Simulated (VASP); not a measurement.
VASP runs on WC (space group Fm-3m) share one base input (PBE GGA, plane waves, VASP's PBE PAW potentials (set 64)) and change the settings named in each case.

### INCAR
```
# general
SYSTEM   =  WC
PREC     =  Accurate
ENCUT    =  400
LREAL    =  F
LASPH    =  T

# electronic loop
EDIFF    =  1E-6
NELM     =  100
ALGO     =  Normal
LMAXMIX  =  6

# smearing
ISMEAR   =  -1
SIGMA    =  0.05

# functional
GGA      =  PE

# ions
ISIF     =  2

# output
LWAVE    =  F
LCHARG   =  F
```

POSCAR:
```
WC
1
    0.0000000000     2.2919970000     2.2919970000
    2.2919970000     0.0000000000     2.2919970000
    2.2919970000     2.2919970000     0.0000000000
C W
1 1
Direct
  0.0000000000   0.0000000000   0.0000000000
  0.5000000000   0.5000000000   0.5000000000
```

File KPOINTS:
```
Automatic
0
G
  6 6 6
```

POTCAR, in this order: C W_sv (PBE.64 set). Program: vasp_std.

```
change                                                                                                              E(σ→0) (eV/atom)  pressure (GPa)  −TS (eV)
------------------------------------------------------------------------------------------------------------------  ----------------  --------------  --------
base run                                                                                                                    -10.5641          -36.94   -0.0114
GGA removed, POTCAR C W_sv (LDA.64 set)                                                                                     -11.5612               ?         ?
GGA_COMPAT = .FALSE., LNONCOLLINEAR = .TRUE., LSORBIT = .TRUE., MAGMOM = 0.0 0.0 0.0 0.0 0.0 0.0, program vasp_ncl          -10.9475               ?         ?
KPOINTS 2×2×2 Γ-centred mesh                                                                                                 -9.7129          -31.09   -0.0428
```

**Question.** Some entries are withheld; supply them.

**Answer.** 
- GGA_COMPAT = .FALSE., LNONCOLLINEAR = .TRUE., LSORBIT = .TRUE., MAGMOM = 0.0 0.0 0.0 0.0 0.0 0.0, program vasp_ncl, pressure (GPa): -35.98
- GGA_COMPAT = .FALSE., LNONCOLLINEAR = .TRUE., LSORBIT = .TRUE., MAGMOM = 0.0 0.0 0.0 0.0 0.0 0.0, program vasp_ncl, −TS (eV): -0.0113
- GGA removed, POTCAR C W_sv (LDA.64 set), pressure (GPa): -47.81
- GGA removed, POTCAR C W_sv (LDA.64 set), −TS (eV): -0.0112

Energies of different potentials or functionals have different zeros.  Unless said otherwise, spin-orbit coupling is left out, though it shifts the bands of the heavy elements here. At 400 eV the pressure can carry a Pulay error.

Left out are runs that ran out of time, are held back, or changed the cell or the kind of run, fixed moments of cells without a moment, rows past the twelfth, gaps on odd meshes, pressures of charged cells and columns that move by less than the noise.

The structure was generated: WC was put into an ordered model structure, which need not be its known phase. The cell was not relaxed at this level. VASP warned that the highest band is occupied, so more bands are needed.
